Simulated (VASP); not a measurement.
All values below come from r2SCAN meta-GGA, VASP's PBE PAW potentials (set 64) (plane waves; VASP).

A VASP calculation is set up with these files.

File KPOINTS:
```
K-points
0
G
 13 13 13
0 0 0
```

INCAR:
```
SYSTEM = Nb
PREC = Accurate; ENCUT = 400; LREAL = .FALSE.
LASPH = .TRUE.
EDIFF = 1E-6; NELM = 100; ALGO = Normal
LMAXMIX = 4; LMIXTAU = .TRUE.
ISMEAR = 1; SIGMA = 0.1
METAGGA = R2SCAN
IBRION = 2; NSW = 60; ISIF = 3
EDIFFG = -0.01
LWAVE = .FALSE.; LCHARG = .FALSE.
```

File POSCAR:
```
Nb
1
    0.0000000000     2.1150000000     2.1150000000
    2.1150000000     0.0000000000     2.1150000000
    2.1150000000     2.1150000000     0.0000000000
Nb
1
Direct
  0.0000000000   0.0000000000   0.0000000000
```

POTCAR, in this order: Nb_sv (PBE.64 set). Program: vasp_std.

### Question
What does the run give for the energy per atom (σ→0), volume per atom, band gap (on the k-mesh)?

### Answer

```yaml
energy per atom (σ→0): -24.514 eV/atom
band gap (on the k-mesh): none (metal, semimetal or under 0.01 eV)
volume_per_atom: 18.63 Å³/atom
```

OSZICAR:
```
...
DAV:   3    -0.245054411172E+02    0.93564E-02   -0.94551E-02  2292   0.360E+00    0.381E-01
DAV:   4    -0.245084661622E+02   -0.30250E-02   -0.82292E-03  1808   0.111E+00    0.216E-01
DAV:   5    -0.245070246668E+02    0.14415E-02   -0.11120E-02  2114   0.121E+00    0.126E-01
DAV:   6    -0.245128784247E+02   -0.58538E-02   -0.44986E-03  1748   0.894E-01    0.314E-02
DAV:   7    -0.245136632157E+02   -0.78479E-03   -0.92179E-04  2154   0.332E-01    0.288E-02
DAV:   8    -0.245136769387E+02   -0.13723E-04   -0.54474E-05  2228   0.983E-02    0.970E-03
DAV:   9    -0.245136761679E+02    0.77081E-06   -0.59391E-06  2064   0.292E-02
   3 F= -.24513676E+02 E0= -.24513718E+02  d E =-.235388E-02
```

The structure comes from a measured Nb entry (Fm-3m) of the Crystallography Open Database, whose conditions weren't checked. This run relaxes it. The cell is fcc, whereas ordinary bulk niobium is bcc, so the energy and volume aren't those of its stable phase. Symmetry was kept, so distortions that lower it aren't found.
